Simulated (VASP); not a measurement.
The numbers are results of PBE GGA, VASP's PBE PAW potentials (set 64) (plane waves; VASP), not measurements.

VASP input:

### INCAR
```
SYSTEM=HgPd
PREC=Accurate; ENCUT=400; LREAL=.FALSE.
LASPH=.TRUE.
EDIFF=1E-6; NELM=100; ALGO=Normal
LMAXMIX=6
ISMEAR=1; SIGMA=0.1
GGA=PE
ISIF=2
LWAVE=.FALSE.; LCHARG=.FALSE.
```

File POSCAR:
```
HgPd
1
    3.0613900000     0.0000000000     0.0000000000
    0.0000000000     3.0613900000     0.0000000000
    0.0000000000     0.0000000000     3.7747700000
Hg Pd
1 1
Direct
  0.0000000000   0.0000000000   0.0000000000
  0.5000000000   0.5000000000   0.5000000000
```

### KPOINTS
```
K-points
0
Gamma
  14 14 11
0 0 0
```

POTCAR, in this order: Hg Pd (PBE.64 set). Program: vasp_std.

The run wrote:

**OUTCAR**
```
 ion  position               nearest neighbor table
   1  0.000  0.000  0.000-   2 2.87   2 2.87   2 2.87   2 2.87   2 2.87   2 2.87   2 2.87   2 2.87
  LATTYP: Found a simple tetragonal cell.
 ALAT       =     3.0613900000
 C/A-ratio  =     1.2330248678
 Subroutine PRICEL returns:
 Original cell was already a primitive cell.
 Subroutine GETGRP returns: Found 16 space group operations
The static configuration has the point symmetry D_4h.
The dynamic configuration has the point symmetry D_4h.
 Subroutine INISYM returns: Found 16 space group operations
 Subroutine IBZKPT returns following result:
 Found    216 irreducible k-points:

 Following reciprocal coordinates:
            Coordinates               Weight
  0.000000  0.000000  0.000000      1.000000
  0.071429  0.000000  0.000000      4.000000
  0.142857  0.000000  0.000000      4.000000
  0.214286  0.000000  0.000000      4.000000
  0.285714  0.000000  0.000000      4.000000
  0.357143  0.000000  0.000000      4.000000
  0.428571  0.000000  0.000000      4.000000
  0.500000  0.000000  0.000000      2.000000
  0.071429  0.071429  0.000000      4.000000
  0.142857  0.071429  0.000000      8.000000
  0.214286  0.071429  0.000000      8.000000
  0.285714  0.071429  0.000000      8.000000
  0.357143  0.071429  0.000000      8.000000
  0.428571  0.071429  0.000000      8.000000
  0.500000  0.071429  0.000000      4.000000
  0.142857  0.142857  0.000000      4.000000
  0.214286  0.142857  0.000000      8.000000
  0.285714  0.142857  0.000000      8.000000
  0.357143  0.142857  0.000000      8.000000
  0.428571  0.142857  0.000000      8.000000
  0.500000  0.142857  0.000000      4.000000
  0.214286  0.214286  0.000000      4.000000
  0.285714  0.214286  0.000000      8.000000
  0.357143  0.214286  0.000000      8.000000
  0.428571  0.214286  0.000000      8.000000
  0.500000  0.214286  0.000000      4.000000
  0.285714  0.285714  0.000000      4.000000
  0.357143  0.285714  0.000000      8.000000
  0.428571  0.285714  0.000000      8.000000
  0.500000  0.285714  0.000000      4.000000
  0.357143  0.357143  0.000000      4.000000
  0.428571  0.357143  0.000000      8.000000
  0.500000  0.357143  0.000000      4.000000
  0.428571  0.428571  0.000000      4.000000
  0.500000  0.428571  0.000000      4.000000
  0.500000  0.500000  0.000000      1.000000
  0.000000  0.000000  0.090909      2.000000
  0.071429  0.000000  0.090909      8.000000
  0.142857  0.000000  0.090909      8.000000
  0.214286  0.000000  0.090909      8.000000
   k-points           NKPTS =    216   k-points in BZ     NKDIM =    216   number of bands    NBANDS=     15
   number of dos      NEDOS =    301   number of ions     NIONS =      2
   total plane-waves  NPLWV =  11200
   dimension x,y,z NGX =    20 NGY =   20 NGZ =   28
   dimension x,y,z NGXF=    40 NGYF=   40 NGZF=   56
   ions per type =               1   1
   PREC   = accura    normal or accurate (medium, high low for compatibility)
   ISTART =      0    job   : 0-new  1-cont  2-samecut
   ICHARG =      2    charge: 1-file 2-atom 10-const
   ISPIN  =      1    spin polarized calculation?
   LNONCOLLINEAR =      F non collinear calculations
   LSORBIT =      F    spin-orbit coupling
   INIWAV =      1    electr: 0-lowe 1-rand  2-diag
   ENCUT  =  400.0 eV  29.40 Ry    5.42 a.u.   4.99  4.99  6.16*2*pi/ulx,y,z
   NELM   =    100;   NELMIN=  2; NELMDL= -5     # of ELM steps
   EDIFF  = 0.1E-05   stopping-criterion for ELM
   LREAL  =      F    real-space projection
   NLSPLINE    = F    spline interpolate recip. space projectors
   LMAXMIX     =    6 max onsite mixed and CHGCAR
...
```

File OSZICAR:
```
       N       E                     dE             d eps       ncg     rms          rms(c)
DAV:   1     0.124776864587E+03    0.12478E+03   -0.10364E+04  6736   0.118E+03
DAV:   2    -0.385179023982E+01   -0.12863E+03   -0.12351E+03  6774   0.301E+02
DAV:   3    -0.601616995215E+01   -0.21644E+01   -0.21584E+01  8083   0.463E+01
DAV:   4    -0.602346151724E+01   -0.72916E-02   -0.72912E-02  7412   0.227E+00
DAV:   5    -0.602354865115E+01   -0.87134E-04   -0.87134E-04  8167   0.282E-01    0.837E+00
DAV:   6    -0.574240700574E+01    0.28114E+00   -0.82866E-01  7688   0.154E+01    0.693E+00
DAV:   7    -0.571161382697E+01    0.30793E-01   -0.20192E-01  6641   0.474E+00    0.329E+00
DAV:   8    -0.570173695389E+01    0.98769E-02   -0.32331E-02  7509   0.241E+00    0.109E+00
DAV:   9    -0.570097691662E+01    0.76004E-03   -0.55896E-03  7159   0.117E+00    0.114E-01
DAV:  10    -0.570096416111E+01    0.12756E-04   -0.16279E-04  7552   0.112E-01    0.565E-02
DAV:  11    -0.570097462332E+01   -0.10462E-04   -0.26725E-05  7117   0.648E-02    0.547E-03
DAV:  12    -0.570097454130E+01    0.82014E-07   -0.16661E-06  5024   0.197E-02
   1 F= -.57009745E+01 E0= -.57010276E+01  d E =0.159209E-03
```

OUTCAR:
```
------------------------ aborting loop because EDIFF is reached ----------------------------------------
  FORCE on cell =-STRESS in cart. coord.  units (eV):
  Direction    XX          YY          ZZ          XY          YZ          ZX
  --------------------------------------------------------------------------------------
  Total        0.5915495      0.5915495      0.6269332      0.0000000      0.0000000      0.0000000
  in kB       26.7900688     26.7900688     28.3925243      0.0000000      0.0000000      0.0000000
  external PRESSURE =      27.3242206 kB  Pullay stress =       0.0000000 kB
  volume of cell :       35.38
      direct lattice vectors                 reciprocal lattice vectors
     3.061390000  0.000000000  0.000000000     0.326649006  0.000000000  0.000000000
     0.000000000  3.061390000  0.000000000     0.000000000  0.326649006  0.000000000
     0.000000000  0.000000000  3.774770000     0.000000000  0.000000000  0.264916803
 POSITION                                       TOTAL-FORCE (eV/Angst)
 -----------------------------------------------------------------------------------
      0.00000      0.00000      0.00000         0.000000      0.000000      0.000000
      1.53069      1.53069      1.88739         0.000000      0.000000      0.000000
 -----------------------------------------------------------------------------------
    total drift:                               -0.000000      0.000000      0.000000
  FREE ENERGIE OF THE ION-ELECTRON SYSTEM (eV)
  ---------------------------------------------------
  free  energy   TOTEN  =        -5.7009745413 eV

  energy  without entropy=       -5.7011337503  energy(sigma->0) =       -5.70102761
```
(Selected blocks of OUTCAR.)

The structure comes from a computed database's HgPd entry (P4/mmm); how it stands against other phases isn't given here. The cell was not relaxed at this level. The run is one of a series of settings (KPOINTS 14×14×11 Γ-centred mesh against the base run), some of them coarse on purpose.
